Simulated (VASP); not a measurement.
# KH: single point with PBEsol

Crystal: KH.

```
K H
1.0
     3.36441    0.00000    0.00000
     0.00000    3.36441    0.00000
     0.00000    0.00000    3.36441
K H
1 1
Direct
  0.00000 0.00000 0.00000
  0.50000 0.50000 0.50000
```

The cell was built by a generator and needn't be a form met in nature.

```json
{
 "Program": "VASP 6.6.1",
 "Task": "single point",
 "Functional": "PBEsol",
 "Potentials or basis": "VASP PAW PBE potentials, release 64 (K_sv, H)",
 "Cutoff": "520 eV",
 "k mesh": "6 × 6 × 6",
 "Occupations": "gaussian, width 0.01 eV",
 "Spin": "no spin polarisation",
 "Dipole correction": "no",
 "Further INCAR settings": "ALGO = Normal; EDIFF = 1e-06; NBANDS = 12"
}
```

```
Pressure               : -0.4 GPa
Band gap on the k mesh : 2.01 eV, indirect (least direct gap 3.44 eV)
```

Levels at points of the mesh, in eV from the valence-band top:
| k point | band 3 | band 4 | band 5 | band 6 | band 7 | band 8 |
| --- | --- | --- | --- | --- | --- | --- |
| (0.00, 0.00, 0.00) | -13.65 | -13.65 | -3.60 | 4.58 | 4.58 | 8.08 |
| (0.50, 0.00, 0.00) | -13.58 | -13.58 | -1.57 | 2.01 | 5.50 | 7.17 |
| (0.50, 0.50, 0.00) | -14.26 | -13.52 | -1.62 | 5.05 | 5.72 | 5.72 |
| (0.50, 0.50, 0.50) | -14.14 | -14.14 | 0.00 | 3.44 | 3.44 | 3.44 |

Wall time 7.7 s on 1 thread of Intel(R) Xeon(R) Platinum 8488C (Sapphire Rapids), on a shared host, peak memory 0.15 GiB.

Caveat: the PAW data sets were made with another functional, which shifts forces and pressure a little. A k mesh can miss the band edges.
